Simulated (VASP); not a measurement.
# Te2Ir2O: single point with PBEsol

Te2Ir2O:

```
CELL_PARAMETERS angstrom
5.42990 3.35366 0.00000
5.42990 -3.35366 0.00000
0.00000 0.00000 -5.92387
ATOMIC_POSITIONS crystal
Ir 0.32760 0.02640 0.71630
Ir 0.67240 0.97360 0.21630
Ir 0.97360 0.67240 0.71630
Ir 0.02640 0.32760 0.21630
Te 0.34310 0.09670 0.37260
Te 0.65690 0.90330 0.87260
Te 0.90330 0.65690 0.37260
Te 0.09670 0.34310 0.87260
O 0.20730 0.79270 0.76420
O 0.79270 0.20730 0.26420
```

The cell was built by a generator and needn't be a form met in nature.

```
Program                : VASP 6.6.1
Task                   : single point
Functional             : PBEsol
Potentials or basis    : VASP PAW PBE potentials, release 64 (Ir, Te, O)
Cutoff                 : 520 eV
k mesh                 : 3 × 3 × 3
Occupations            : fermi-dirac, width 0.0897 eV
Spin                   : no spin polarisation
Dipole correction      : no
Further INCAR settings : ALGO = Normal; EDIFF = 1e-07; NBANDS = 47
```

```
Pressure               : 89.2 GPa
Largest force          : 14.489 eV/Å
Band gap on the k mesh : none (metal or under the smearing width)
```

Forces on the atoms (eV/Å):
```
Ir  -14.142   2.607  -1.773
Ir   14.142  -2.607  -1.773
Ir   14.142   2.607  -1.773
Ir  -14.142  -2.607  -1.773
Te   -1.251   1.028   1.746
Te    1.251  -1.028   1.746
Te    1.251   1.028   1.746
Te   -1.251  -1.028   1.746
O     0.000   0.335   0.054
O     0.000  -0.335   0.054
```

Stress tensor (GPa, compression positive):
```
 36.24   0.00   0.00
  0.00 113.97   0.00
  0.00   0.00 117.38
```

Levels at points of the mesh, in eV from the Fermi level:
```
           k point  band 34  band 35  band 36  band 37  band 38  band 39
(0.00, 0.00, 0.00)    -1.42    -0.69    -0.58    -0.40    -0.35     0.37
```

It took 88 s on 1 thread of Intel(R) Xeon(R) Platinum 8559C (Emerald Rapids) (shared host), peak memory 0.35 GiB.

Caveat: the k mesh is coarse (spacing up to 0.37 Å⁻¹), so the values aren't converged; the pressure on the cell as given is tens of GPa; the PAW data sets were made with another functional, which shifts forces and pressure a little. Spin-orbit coupling is left out, which matters for the levels of Ir, Te.
